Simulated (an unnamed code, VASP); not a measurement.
## BAs in two plane-wave programs

Wanted: the spread between two codes on one cell, functional and k mesh. The cell is taken from a series of runs on this material, whose earlier steps may have relaxed, scaled, displaced or heated it; both programs get it as it stands.

Program: the unnamed code. Level of theory: plane waves, with VASP 6.6.1 beside it; HSE06. Results are calculated unless marked as measured.

### 1. Set-up

The cell holds 2 atoms: 1 B and 1 As. Its edges and angles: a = 3.384 Å, b = 3.384 Å, c = 23.200 Å, α = 90.0°, β = 90.0°, γ = 120.0°. Vacuum lies along c.

As a file:

```cif
data_structure
_symmetry_space_group_name_H-M 'P 1'
_symmetry_Int_Tables_number 1
_cell_length_a 3.3845
_cell_length_b 3.3845
_cell_length_c 23.2000
_cell_angle_alpha 90.000
_cell_angle_beta 90.000
_cell_angle_gamma 120.000
_cell_volume 230.15
loop_
_atom_site_label
_atom_site_type_symbol
_atom_site_fract_x
_atom_site_fract_y
_atom_site_fract_z
_atom_site_occupancy
B1 B 0.33333 0.66667 0.49989 1
As2 As 0.66667 0.33333 0.50011 1
```

### 2. VASP: single point, HSE06

With cell and atoms fixed, the geometry can't cause a difference; cores, projectors, grids and the points listed under the comparison can.

Lines of VASP's logs that name or quote its potential files are left out.

The run reads the wave functions of an earlier VASP run, which isn't shown here.

The input, INCAR:

```
SYSTEM = BAs
PREC = Accurate
ENCUT = 420
EDIFF = 1E-06
NELM = 100
ISMEAR = 0
SIGMA = 0.01
LREAL = .FALSE.
ALGO = Normal
LHFCALC = .TRUE.
AEXX = 0.25
GGA = PE
HFSCREEN = 0.208
LASPH = .TRUE.
NBANDS = 10
PRECFOCK = Fast
LORBIT = 11
LWAVE = .FALSE.
LCHARG = .FALSE.
KPAR = 4
NCORE = 2
ISIF = 2
LDIPOL = .TRUE.
IDIPOL = 3
DIPOL = 0.5 0.5 0.5
LVHAR = .TRUE.
```

The input, POSCAR:

```
BAs
1.0
    3.3844929256      0.0000000000      0.0000000000
   -1.6922464628      2.9310568525      0.0000000000
    0.0000000000      0.0000000000     23.2000000000
B As
1 1
Direct
    0.3333333333      0.6666666667      0.4998895178
    0.6666666667      0.3333333333      0.5001104822
```

The input, KPOINTS:

```
Automatic mesh
0
Gamma
6 6 1
0 0 0
```

The projector-augmented-wave data sets are B and As (PBE family, release 64).

Launch:

```sh
> mpirun -np 8 vasp_std
```

Numbers of over 12 decimals in the logs are rounded to 6 here.

Log:

```text
[banner, memory and clock lines left out]
running    8 mpi-ranks, on    1 nodes
 distrk:  each k-point on    2 cores,    4 groups
 distr:  one band on    2 cores,    1 groups

 POSCAR found type information on POSCAR B As
 POSCAR found :  2 types and       2 ions
 LDA part: xc-table for (Slater+PW92), standard interpolation
 found WAVECAR, reading the header
 POSCAR, INCAR and KPOINTS ok, starting setup
 FFT: planning ... GRIDC
 FFT: planning ... GRID_SOFT
 FFT: planning ... GRID
 reading WAVECAR
 the WAVECAR file was read successfully
 initial charge from wavefunction
 entering main loop
       N       E                     dE             d eps       ncg     rms          rms(c)
DAV:   1    -0.123574186976E+02   -0.12357E+02   -0.50070E-01   160   0.492E+00    0.259E+00
DAV:   2    -0.123591488741E+02   -0.17302E-02   -0.14522E-02   160   0.607E-01    0.171E+00
DAV:   3    -0.123576294183E+02    0.15195E-02   -0.30725E-03   166   0.268E-01    0.102E+00
DAV:   4    -0.123574022292E+02    0.22719E-03   -0.89006E-04   192   0.130E-01    0.597E-01
DAV:   5    -0.123573138643E+02    0.88365E-04   -0.70850E-05   174   0.415E-02    0.345E-01
DAV:   6    -0.123572734363E+02    0.40428E-04   -0.28612E-05   180   0.267E-02    0.192E-01
DAV:   7    -0.123572652684E+02    0.81679E-05   -0.13284E-05   152   0.168E-02    0.107E-01
DAV:   8    -0.123572661294E+02   -0.86096E-06   -0.26802E-06   164   0.856E-03
   1 F= -.12357266E+02 E0= -.12357266E+02  d E =-.349040E-15
```

From OUTCAR (step 2):

```text
ion  position               nearest neighbor table
   1  0.333  0.667  0.500-   2 1.95   2 1.95   2 1.95
   2  0.667  0.333  0.500-   1 1.95   1 1.95   1 1.95

  LATTYP: Found a hexagonal cell.
 ALAT       =     3.3844929256
 C/A-ratio  =     6.8547934683

 Subroutine GETGRP returns: Found  6 space group operations
 (whereof  6 operations were pure point group operations)

The static configuration has the point symmetry C_3v.

 Found      7 irreducible k-points:

   k-points           NKPTS =      7   k-points in BZ     NKDIM =     36   number of bands    NBANDS=     10

   dimension x,y,z NGX =    24 NGY =   24 NGZ =  160
   dimension x,y,z NGXF=    48 NGYF=   48 NGZF=  320

   ENCUT  =  420.0 eV  30.87 Ry    5.56 a.u.   5.66  5.66 38.77*2*pi/ulx,y,z

   NELECT =       8.0000    total number of electrons

 k-points in reciprocal lattice and weights: Automatic mesh
   0.00000000  0.00000000  0.00000000       0.028
   0.16666667 -0.00000000  0.00000000       0.167
   0.33333333  0.00000000  0.00000000       0.167
   0.50000000  0.00000000  0.00000000       0.083
   0.16666667  0.16666667  0.00000000       0.167
   0.33333333  0.16666667  0.00000000       0.333
   0.33333333  0.33333333  0.00000000       0.056

  exchange ACFDT corr.  =         0.00000000  see jH, gK, PRB 81, 115126

 dipolmoment           0.000000      0.000000     -0.000226 electrons x Angstroem

 average (electrostatic) potential at core
       1 -34.0117       2 -54.5291

 E-fermi :  -3.8835

 k-point     1 :       0.0000    0.0000    0.0000
  band No.  band energies     occupation
      1     -19.3279      2.00000
      2      -8.4127      2.00000
      3      -5.8410      2.00000
      4      -5.8410      2.00000
      5       0.1933      0.00000
      6       0.7632      0.00000
      7       1.2062      0.00000
      8       1.4147      0.00000
      9       1.6558      0.00000
    ...

 k-point     2 :       0.1667   -0.0000    0.0000
  band No.  band energies     occupation
      1     -18.9018      2.00000
      2      -7.9937      2.00000
      3      -7.9149      2.00000
      4      -6.5817      2.00000
      5       0.4733      0.00000
      6       0.7055      0.00000
      7       1.6790      0.00000
      8       1.8982      0.00000
      9       2.5825      0.00000
    ...

 k-point     3 :       0.3333    0.0000    0.0000
  band No.  band energies     occupation
      1     -17.7075      2.00000
      2     -11.3180      2.00000
      3      -7.6456      2.00000
      4      -6.4954      2.00000
      5      -0.4264      0.00000
      6       0.0547      0.00000
      7       2.1068      0.00000
      8       3.1226      0.00000
      9       3.3547      0.00000
    ...

  Total       -0.6560348     -0.6560348     -0.0329802      0.0000000      0.0000000     -0.0000000
  in kB       -4.5670064     -4.5670064     -0.2295927      0.0000000      0.0000000     -0.0000000
  external PRESSURE =      -3.1212018 kB  Pullay stress =       0.0000000 kB

  energy-cutoff  :      420.00
  volume of cell :      230.15
      direct lattice vectors                 reciprocal lattice vectors
     3.384492926  0.000000000  0.000000000     0.295465236  0.170586933  0.000000000
    -1.692246463  2.931056852  0.000000000     0.000000000  0.341173867  0.000000000
     0.000000000  0.000000000 23.200000000     0.000000000  0.000000000  0.043103448

 POSITION                                       TOTAL-FORCE (eV/Angst)
 -----------------------------------------------------------------------------------
     -0.00000      1.95404     11.59744        -0.000000      0.000000      0.007573
      1.69225      0.97702     11.60256         0.000000     -0.000000     -0.007573
 -----------------------------------------------------------------------------------
    total drift:                                0.000001     -0.000000     -0.000007

  FREE ENERGIE OF THE ION-ELECTRON SYSTEM (eV)
  ---------------------------------------------------
  free  energy   TOTEN  =       -12.3572661294 eV

  energy  without entropy=      -12.3572661294  energy(sigma->0) =      -12.35726613

 vacuum level on the upper side and lower side of the slab         1.265         1.269

 total charge
# of ion       s       p       d       tot
------------------------------------------
    1        0.683   1.136   0.000   1.819
    2        1.179   1.754   0.073   3.006
--------------------------------------------------
tot          1.862   2.890   0.073   4.825

[... 3 further parts left out ...]
```

### 3. The unnamed code: single point, HSE06

The unnamed code runs on its default PAW (the set named soft_2) files.

The same cell, functional and mesh now go to the unnamed code, which takes its cutoff from its data sets.

The input, input.yaml:

```yaml
crystal:
  lattice:
    - [3.3844929256, 0.0, 0.0]
    - [-1.6922464628, 2.9310568525, 0.0]
    - [0.0, 0.0, 23.2]
  atoms:
    - { symbol: B, position: [0.3333333333, 0.6666666667, 0.4998895178] }
    - { symbol: As, position: [0.6666666667, 0.3333333333, 0.5001104822] }
  periodic: [true, true, false]
kpoints:
  mp_grid: { grid: [6, 6, 1] }
  band_path:
    path: [[0.0, 0.0, 0.0], [0.5, 0.0, 0.0], [0.3333333333, 0.3333333333, 0.0]]
    npoints: 1
hamiltonian:
  xc: hse06
scf:
  occupations: { method: fixed }
  n_extra_bands: 4
  convergence: { dr2_threshold: 1.0e-10 }
output:
  eigenvalues: true
```

Launch:

```sh
> dft run input.yaml --threads 3 --pin off --max-ram 92160MiB --backend cuda --devices 1 --max-vram 13GiB --events-out ev --progress --plain --runs-dir out
```

Log:

```text
scf.n_extra_bands = 4 over 9 filled bands (N_el = 18.0): the run solves 13 bands
GPUs: using 1 of 1 available (devices: 1).
Engine: dft, x86_64-unknown-linux-gnu
Pseudopotentials: kind: paw
Pseudopotential: B, paw, valence charge 3, recommended cutoff 420 eV (normal), B.paw
Pseudopotential: As, paw, valence charge 15, recommended cutoff 420 eV (normal), As.paw
Functional definition: HSE06
  parameter a = 0.25
  parameter omega = 0.11/bohr
  exchange = pbe_x - a*pbe_x_sr(omega) + a*exact_x_sr(omega)
  correlation = pbe_c
davidson cushion auto → on  (no smearing: the cushion is to keep the highest requested band from converging to the state above it; pin scf.eigensolver.cushion to override)
device memory: the entry about to start is reckoned to put 1.4 GiB on a device that reports 55.4 GiB free (of which the cap on the GPU budget leaves the run 13.0 GiB)
GPU FFT provider: cuFFT
GPU libraries: cuBLAS 13.8.2, cuFFT 12.4.0, cuSOLVER 12.3.4
Crystal: 2 atoms, lattice volume = 230.147 Å³
Basis set: ecut = 420 eV, 4517 PW (Γ)
Bands: 13, of which v1, the nominal top of the filled ones, is band 9 counted from 1 (8 counted from 0)
Symmetry: 6 space group operations
Space group: P3m1 (ITA 156), of the structure as read, at distance tolerance 6.1e-5 Å
k-points: 7 of 36 (time reversal used)
Non-local potential: B, projectors of the file, l = 0: 2, l = 1: 2, l = 2: 1
Non-local potential: As, projectors of the file, l = 0: 2, l = 1: 2, l = 2: 3, l = 3: 1
PAW form: soft (Blöchl's): semilocal exchange-correlation on the pseudo side does not see the compensation charge
PAW frozen core: B, regenerated for the run's functional, and the local potential with it (the file was generated under x = pbe(κ = 0.804, μ = 0.219515), c = pbe(β = 0.066725))
PAW frozen core: As, regenerated for the run's functional, and the local potential with it (the file was generated under x = pbe(κ = 0.804, μ = 0.219515), c = pbe(β = 0.066725))
PAW one-centre angular grid: B, 110 points (default); XC on 64 Gauss nodes
PAW one-centre angular grid: As, 590 points (default); XC on 64 Gauss nodes
Initial density: superposition of atomic densities (neutral atoms: chi_scale 0, normalization atom), corrected by the library's trained network
Initial wavefunctions: pseudopotential atomic-orbital guess
GPU buffer pool allocated for 92160 grid points (all kernels)
GPU transforms: local potential and band sums: pruned to the plane-wave sphere, on 24×24×160
Functional: x = pbe(κ = 0.804, μ = 0.219515), c = pbe(β = 0.066725), warm-up for x = pbe(κ = 0.804, μ = 0.219515) + 0.25 (exact − pbe) at short range (hse, ω = 0.207870 Å⁻¹), c = pbe(β = 0.066725); HSE06 as pw.x's `hse` composes it (authors' and Libxc's form: `xc: wpbeh`)
SCF iter   1: F=—  HF=-5011.325183 eV  |F-HF|=—  |Δ(HF+E_count)|=         —  Δρ=7.41e-4  dr2=1.11e-3  ethr=1.77e-3  ⟨swp⟩=15.1  Hψ=545  notcnv=0
preconditioner: auto → none  [insulator: Δε(μ)=0.725 eV  Ē_g=10.945 eV  n_scr=12 (ndim 8)  ℏωp=6.9 eV  f_vac=0.805]
SCF iter   2: F=—  HF=-5011.327859 eV  |F-HF|=—  |Δ(HF+E_count)|=   2.68e-3  Δρ=3.52e-4  dr2=2.46e-4  ethr=6.14e-6  ⟨swp⟩=6.9  Hψ=391  notcnv=0  defer=9
SCF iter   3: F=-5011.328583 eV  HF=-5011.328424 eV  |F-HF|=1.59e-4  |Δ(HF+E_count)|=   5.66e-4  Δρ=1.72e-4  dr2=5.34e-5  ethr=1.37e-6  ⟨swp⟩=5.4  Hψ=284  notcnv=0  defer=12
SCF 1 stopped early in 3 iterations: F = -5011.328583 eV  dr2 = 5.34e-5
  greatest PAW one-centre occupation: 0.999 electrons in one spin orbital (limit 2), on the As atom at site 1 (counted from 0), in its partial waves of l = 2
device memory: the entry about to start is reckoned to put 2.1 GiB on a device that reports 56.8 GiB free (of which the cap on the GPU budget leaves the run 13.0 GiB)
GPU FFT provider: cuFFT
GPU libraries: cuBLAS 13.8.2, cuFFT 12.4.0, cuSOLVER 12.3.4
Initial density: handed on by an earlier stage of this run
Initial wavefunctions: those handed on with the density
GPU buffer pool allocated for 92160 grid points (all kernels)
GPU transforms: local potential and band sums: pruned to the plane-wave sphere, on 24×24×160
Functional: x = pbe(κ = 0.804, μ = 0.219515) + 0.25 (exact − pbe) at short range (hse, ω = 0.207870 Å⁻¹), c = pbe(β = 0.066725); HSE06 as pw.x's `hse` composes it (authors' and Libxc's form: `xc: wpbeh`)
Exchange kernel: α = 0.2500, screened, ω = 0.2079 Å⁻¹, Wigner–Seitz truncation, v(0) = 1045.5603 eV·Å³, q-mesh 6×6×1, nearest image of the exchange supercell L = 20.31 Å, pair-density grid 18×18×100, without the augmentation charges, whose exchange is taken in its separable form by FFT convolution over the k-point mesh (sized by the pseudopotential files, 20×20×160 at the most), smooth part of the exact exchange by density-matrix convolution in up to 4.01 GiB of GPU memory as planned if the GPU has room (build and FFT work areas not counted)
Frozen-core exchange: fock
SCF iter   1: F=—  HF=-5012.599309 eV  |F-HF|=—  |Δ(HF+E_count)|=         —  Δρ=2.57e-3  dr2=1.44e-2  ethr=2.97e-6  ⟨swp⟩=13.1  Hψ=595  notcnv=1
preconditioner: auto → none  [insulator: Δε(μ)=1.208 eV  Ē_g=12.276 eV  n_scr=12 (ndim 8)  ℏωp=6.9 eV  f_vac=0.803]
SCF iter   2: F=—  HF=-5012.589603 eV  |F-HF|=—  |Δ(HF+E_count)|=   9.71e-3  Δρ=1.16e-3  dr2=3.21e-3  ethr=2.97e-6  ⟨swp⟩=5.1  Hψ=401  notcnv=0
SCF iter   3: F=—  HF=-5012.589074 eV  |F-HF|=—  |Δ(HF+E_count)|=   5.29e-4  Δρ=5.18e-4  dr2=6.54e-4  ethr=2.97e-6  ⟨swp⟩=3.9  Hψ=278  notcnv=0
SCF iter   4: F=—  HF=-5012.593615 eV  |F-HF|=—  |Δ(HF+E_count)|=   4.54e-3  Δρ=3.67e-4  dr2=1.89e-4  ethr=1.24e-6  ⟨swp⟩=5.7  Hψ=385  notcnv=0  defer=1
iter 5 solved again at ethr=5.62e-8 eV; its pass at ethr=1.00e-6 eV (dr2=1.01e-5 eV) is discarded
SCF iter   5: F=—  HF=-5012.593538 eV  |F-HF|=—  |Δ(HF+E_count)|=   7.73e-5  Δρ=8.35e-5  dr2=2.72e-5  ethr=5.62e-8  ⟨swp⟩=3.7  Hψ=518  notcnv=0  defer=1
SCF iter   6: F=—  HF=-5012.593631 eV  |F-HF|=—  |Δ(HF+E_count)|=   9.38e-5  Δρ=7.08e-5  dr2=2.08e-5  ethr=5.53e-8  ⟨swp⟩=6.3  Hψ=328  notcnv=0  defer=3
[...]
SCF iter   8: F=-5012.593626 eV  HF=-5012.593626 eV  |F-HF|=5.18e-8  |Δ(HF+E_count)|=   1.07e-6  Δρ=3.53e-6  dr2=1.55e-6  ethr=2.34e-8  ⟨swp⟩=4.4  Hψ=266  notcnv=0  defer=1
SCF 2 stopped early in 8 iterations: F = -5012.593626 eV  dr2 = 1.55e-6
hybrid outer 1: dexx = +5.493e-3 eV, tail = 4.14e-5 eV
GPU FFT provider: cuFFT
GPU libraries: cuBLAS 13.8.2, cuFFT 12.4.0, cuSOLVER 12.3.4
GPU buffer pool allocated for 92160 grid points (all kernels)
GPU transforms: local potential and band sums: pruned to the plane-wave sphere, on 24×24×160
Exchange kernel: α = 0.2500, screened, ω = 0.2079 Å⁻¹, Wigner–Seitz truncation, v(0) = 1045.5603 eV·Å³, q-mesh 6×6×1, nearest image of the exchange supercell L = 20.31 Å, pair-density grid 18×18×100, without the augmentation charges, whose exchange is taken in its separable form by FFT convolution over the k-point mesh (sized by the pseudopotential files, 20×20×160 at the most), smooth part of the exact exchange by density-matrix convolution in up to 4.01 GiB of GPU memory as planned if the GPU has room (build and FFT work areas not counted)
Frozen-core exchange: fock
SCF iter   1: F=—  HF=-5012.593830 eV  |F-HF|=—  |Δ(HF+E_count)|=         —  Δρ=1.99e-5  dr2=7.64e-7  ethr=1.15e-6  ⟨swp⟩=2.6  Hψ=214  notcnv=0
preconditioner: auto → none  [insulator: Δε(μ)=1.171 eV  Ē_g=12.324 eV  n_scr=12 (ndim 8)  ℏωp=6.9 eV  f_vac=0.802]
iter 2 solved again at ethr=2.46e-10 eV; its pass at ethr=3.56e-9 eV (dr2=4.43e-8 eV) is discarded
SCF iter   2: F=—  HF=-5012.593830 eV  |F-HF|=—  |Δ(HF+E_count)|=   4.56e-7  Δρ=5.95e-6  dr2=1.49e-7  ethr=2.46e-10  ⟨swp⟩=4.1  Hψ=646  notcnv=0  defer=10
SCF iter   3: F=—  HF=-5012.593831 eV  |F-HF|=—  |Δ(HF+E_count)|=   4.54e-7  Δρ=5.19e-6  dr2=6.02e-8  ethr=2.46e-10  ⟨swp⟩=6.9  Hψ=364  notcnv=0  defer=10
SCF iter   4: F=—  HF=-5012.593831 eV  |F-HF|=—  |Δ(HF+E_count)|=   9.66e-9  Δρ=1.42e-6  dr2=9.41e-9  ethr=2.06e-10  ⟨swp⟩=5.3  Hψ=267  notcnv=0  defer=14
SCF iter   5: F=—  HF=-5012.593831 eV  |F-HF|=—  |Δ(HF+E_count)|=   3.22e-8  Δρ=1.30e-6  dr2=5.69e-9  ethr=1.04e-11  ⟨swp⟩=6.3  Hψ=398  notcnv=0  defer=10
SCF iter   6: F=—  HF=-5012.593831 eV  |F-HF|=—  |Δ(HF+E_count)|=   1.40e-9  Δρ=9.16e-8  dr2=6.20e-10  ethr=1.04e-11  ⟨swp⟩=5.9  Hψ=294  notcnv=0  defer=8
SCF iter   7: F=—  HF=-5012.593831 eV  |F-HF|=—  |Δ(HF+E_count)|=   2.23e-9  Δρ=3.77e-7  dr2=4.78e-10  ethr=1.00e-12  ⟨swp⟩=6.7  Hψ=334  notcnv=0
SCF iter   8: F=-5012.593831 eV  HF=-5012.593831 eV  |F-HF|=3.64e-11  |Δ(HF+E_count)|=  3.91e-11  Δρ=1.47e-7  dr2=6.50e-11  ethr=1.00e-12  ⟨swp⟩=4.7  Hψ=276  notcnv=0
SCF 3 converged in 8 iterations: F = -5012.593831 eV  dr2 = 6.50e-11
hybrid outer 2: dexx = +7.092e-7 eV, tail = 1.21e-8 eV, Δε = 2.37e-3 eV (about 7.88e-5 eV left of the loop's levels)
device memory: the entry about to start is reckoned to put 0.6 GiB on a device that reports 52.0 GiB free (of which the cap on the GPU budget leaves the run 13.0 GiB)
NSCF: frozen V_eff on 3 k-points
hybrid SCF converged: 2 outer / 16 inner (+3 warm-up), last move |dexx| = 7.09e-7 eV, tail = 1.21e-8 eV
Stability not checked: this state was not tested for a lower state beside it, because the functional holds exact exchange (a hybrid, or Hartree-Fock), whose exchange loop this test does not read (fock_operator; see scf.lower_state_search)
Free energy (F): -5012.593831 eV
Frozen-core exchange: fock
Harris-Foulkes:  -5012.593831 eV  (|F-HF|=3.64e-11)
Internal energy: -5012.593831 eV  (E = F + TS)
E sigma→0 (E₀):  -5012.593831 eV
Fermi energy:    -5.218364 eV
--- Per-component energies (eV) ---
  E_band       = -539.239659
  E_kinetic    = 148.002773
  E_local      = -17213.108528  (includes V_loc(G=0)·N_el)
  E_nonlocal   = -658.439987
  E_hartree    = 8559.427993
  E_xc         = -88.838741
  E_vxc        = -92.679578  (∫ρ·V_xc dr)
  E_exx        = -66.272161  (= α·E_x^exact, valence–valence)
  E_paw        = -1869.455923  (= ΣΔE_a)
  E_vpaw       = 290.673834  (= ΣTr[D̂ρ^β])
  E_aug_tail   = 0.000004  (compensation charges beyond the density's cutoff)
  E_ewald      = 6176.863540
  E_core_change = -0.772800  (= ΣΔE_core)
  E_smearing   = -0.000000  (= −TS)
  E_closure    = -0.000000  (closes the sum)
  Σ components = -5012.593831   (vs F -5012.593831, Δ=0.00e0)
--- Band table (eV; the first three rows and the last of 7) ---
  k-point 0: bands = [... 5 lower, -20.6013, -9.7051, -7.1264, -7.1264, -1.1309, -0.5197, -0.1764, 0.3887]
  k-point 1: bands = [... 5 lower, -20.1758, -9.2807, -9.2064, -7.8692, -0.8071, -0.6166, 0.2975, 1.0240]
  k-point 2: bands = [... 5 lower, -18.9814, -12.6070, -8.9359, -7.7848, -1.7065, -1.2267, 0.7834, 1.7427]
  k-point 6: bands = [... 5 lower, -17.2935, -14.2067, -11.9372, -5.2184, -4.0464, 1.7744, 2.3948, 3.9531]
  the weakly bound empty levels are not read free of the cell's end (exact_exchange)
```

It took 18 s on 1 × NVIDIA H100 80GB HBM3 (shared by up to 6 runs) with 3 threads of AMD EPYC 7R13 (Zen 3), shared host; peak memory 1.4 GiB.

In the SCF lines HF is the Harris–Foulkes energy and dr2 the Hartree energy of the density residual, in eV; the loop may stop once dr2 is under the threshold and the program's other checks hold. Hψ counts applications of the Hamiltonian.

### 4. Side by side

Known differences besides the potentials themselves: exact exchange at q = 0 is treated differently, which shows on coarse meshes; VASP keeps PBE cores, the unnamed code makes them for the functional; fixed occupations in the unnamed code, narrow Gaussian smearing in VASP; the unnamed code cuts the interaction across the vacuum, VASP repeats the sheet with a dipole correction (LDIPOL); the data sets hold 18 valence electrons in the unnamed code (on its default PAW (the set named soft_2) files) and 8 in VASP; VASP takes a coarser grid for exact exchange (PRECFOCK = Fast). Total energies have different zeros and are not compared.

The two programs side by side:

```csv
quantity,unnamed code,VASP,difference
gap on the k mesh (eV),1.172,1.179,-0.007
```

A gap on the mesh is an upper bound, since the band edges may lie between its points. Where the cell holds vacuum, a pressure given here is an average over it and none of the material.

### 5. Summary of results

```
difference in gap on the k mesh (single point, HSE06) : -0.0068 eV
```

The difference in gap on the k mesh is -0.0068 eV (single point, HSE06), within the 0.08 eV picked in this series as the mark of a large difference. The data sets hold unlike numbers of valence electrons (18 in the unnamed code and 8 in VASP), so part of the differences may come from the potentials. How closely two codes agree says nothing of how well the functional describes the real material.

[Lines on the potential files, build, host, timing and source positions are cut from VASP's logs without a mark.]

[Logs are printed without paths, hosts, clocks, repeated set-up lines and the standing remarks that a program may print on its own settings, such as how far it seeks lower states.]

[Hosts, paths, dates, database ids (printed as entryN), source tags and the programs' standing remarks are cut or masked in the printed files.]

[VASP runs that did not converge can be left out without a line of their own.]
